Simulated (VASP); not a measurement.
Calculation: PBE GGA, VASP's PBE PAW potentials (set 64) (plane waves; VASP).

VASP ran on this input.

**KPOINTS**
```
Automatic mesh
0
Gamma
14 14 14
0 0 0
```

**POSCAR**
```
TiC
1.0
  0.0000000000   2.1887787410   2.1887787410
  2.1671076643   0.0216710766   2.1671076643
  2.1671076643   2.1671076643   0.0216710766
Ti C
1 1
Cartesian
  0.0000000000   0.0000000000   0.0000000000
  2.1671076643   2.1887787410   2.1887787409
```

INCAR:
```
! general
SYSTEM   =  TiC
PREC     =  Accurate
ENCUT    =  600
LREAL    =  .FALSE.
LASPH    =  .TRUE.

! electronic loop
EDIFF    =  1E-7
NELM     =  100
ALGO     =  Normal
LMAXMIX  =  4

! smearing
ISMEAR   =  1
SIGMA    =  0.1

! functional
GGA      =  PE

! ions
ISIF     =  2

! output
LWAVE    =  .FALSE.
LCHARG   =  .FALSE.
```

POTCAR, in this order: Ti_sv C (PBE.64 set). Program: vasp_std.

The resulting files:

### OUTCAR
```
 ion  position               nearest neighbor table
   1  0.000  0.000  0.000-   2 2.17   2 2.17   2 2.17   2 2.17   2 2.17   2 2.17
   2  0.500  0.500  0.500-   1 2.17   1 2.17   1 2.17   1 2.17   1 2.17   1 2.17
  LATTYP: Found a body centered orthorhombic cell.
 ALAT       =     3.0341055195
 B/A-ratio  =     1.0202020202
 C/A-ratio  =     1.4284985478
 Subroutine PRICEL returns:
 Original cell was already a primitive cell.
 Subroutine GETGRP returns: Found  8 space group operations
The static configuration has the point symmetry D_2h.
The dynamic configuration has the point symmetry D_2h.
 Subroutine INISYM returns: Found  8 space group operations
 Subroutine IBZKPT returns following result:
 Found    428 irreducible k-points:

 Following reciprocal coordinates:
            Coordinates               Weight
  0.000000  0.000000  0.000000      1.000000
  0.071429  0.000000  0.000000      4.000000
  0.142857 -0.000000 -0.000000      4.000000
  0.214286 -0.000000  0.000000      4.000000
  0.285714  0.000000  0.000000      4.000000
  0.357143 -0.000000  0.000000      4.000000
  0.428571 -0.000000  0.000000      4.000000
  0.500000  0.000000 -0.000000      2.000000
  0.000000  0.071429  0.000000      4.000000
  0.071429  0.071429 -0.000000      4.000000
  0.142857  0.071429 -0.000000      8.000000
  0.214286  0.071429  0.000000      8.000000
  0.285714  0.071429 -0.000000      8.000000
  0.357143  0.071429 -0.000000      8.000000
  0.428571  0.071429  0.000000      8.000000
  0.500000  0.071429 -0.000000      8.000000
 -0.428571  0.071429 -0.000000      8.000000
 -0.357143  0.071429  0.000000      8.000000
 -0.285714  0.071429  0.000000      8.000000
 -0.214286  0.071429 -0.000000      8.000000
 -0.142857  0.071429 -0.000000      8.000000
 -0.071429  0.071429 -0.000000      8.000000
...
```

OSZICAR:
```
       N       E                     dE             d eps       ncg     rms          rms(c)
DAV:   1     0.126592906308E+03    0.12659E+03   -0.92641E+03 10276   0.176E+03
DAV:   2    -0.134127671535E+02   -0.14001E+03   -0.13350E+03 10600   0.404E+02
DAV:   3    -0.238129023603E+02   -0.10400E+02   -0.99279E+01 13604   0.102E+02
DAV:   4    -0.243068213968E+02   -0.49392E+00   -0.49313E+00 13392   0.212E+01
DAV:   5    -0.243220944507E+02   -0.15273E-01   -0.15272E-01 13932   0.337E+00    0.187E+01
DAV:   6    -0.193788833685E+02    0.49432E+01   -0.32123E+01 12208   0.705E+01    0.719E+00
DAV:   7    -0.187459330059E+02    0.63295E+00   -0.48179E+00 12544   0.283E+01    0.491E+00
DAV:   8    -0.187102138869E+02    0.35719E-01   -0.14093E-01 10928   0.503E+00    0.302E+00
DAV:   9    -0.187103671883E+02   -0.15330E-03   -0.15876E-01 11284   0.507E+00    0.832E-01
DAV:  10    -0.187069749300E+02    0.33923E-02   -0.16844E-02 14692   0.189E+00    0.584E-01
DAV:  11    -0.187054365874E+02    0.15383E-02   -0.74636E-03 11008   0.134E+00    0.117E-01
DAV:  12    -0.187054268771E+02    0.97103E-05   -0.46313E-04 11456   0.327E-01    0.369E-02
DAV:  13    -0.187054114970E+02    0.15380E-04   -0.25169E-05 15184   0.677E-02    0.121E-02
DAV:  14    -0.187054092690E+02    0.22281E-05   -0.15581E-06 11424   0.111E-02    0.244E-03
DAV:  15    -0.187054092208E+02    0.48183E-07   -0.31244E-07 11996   0.734E-03
   1 F= -.18705409E+02 E0= -.18705426E+02  d E =0.500540E-04
```

**OUTCAR**
```
------------------------ aborting loop because EDIFF is reached ----------------------------------------
  FORCE on cell =-STRESS in cart. coord.  units (eV):
  Direction    XX          YY          ZZ          XY          YZ          ZX
  --------------------------------------------------------------------------------------
  Total       -0.0158606     -0.0084682     -0.0084682      0.0000000     -0.4272092      0.0000000
  in kB       -1.2485374     -0.6666099     -0.6666099      0.0000000    -33.6297113      0.0000000
  external PRESSURE =      -0.8605857 kB  Pullay stress =       0.0000000 kB
  volume of cell :       20.35
      direct lattice vectors                 reciprocal lattice vectors
     0.000000000  2.188778741  2.188778741    -0.230722270  0.228437891  0.228437891
     2.167107664  0.021671077  2.167107664     0.230722270 -0.233052798  0.233052798
     2.167107664  2.167107664  0.021671077     0.230722270  0.233052798 -0.233052798
 POSITION                                       TOTAL-FORCE (eV/Angst)
 -----------------------------------------------------------------------------------
      0.00000      0.00000      0.00000        -0.000000     -0.000000     -0.000000
      2.16711      2.18878      2.18878         0.000000      0.000000      0.000000
 -----------------------------------------------------------------------------------
    total drift:                               -0.000000      0.000000      0.000000
  FREE ENERGIE OF THE ION-ELECTRON SYSTEM (eV)
  ---------------------------------------------------
  free  energy   TOTEN  =       -18.7054092208 eV

  energy  without entropy=      -18.7054592748  energy(sigma->0) =      -18.70542591
```
(Selected blocks of OUTCAR.)

The compound is TiC in the rock salt structure. This cell was strained or had an atom moved on purpose.
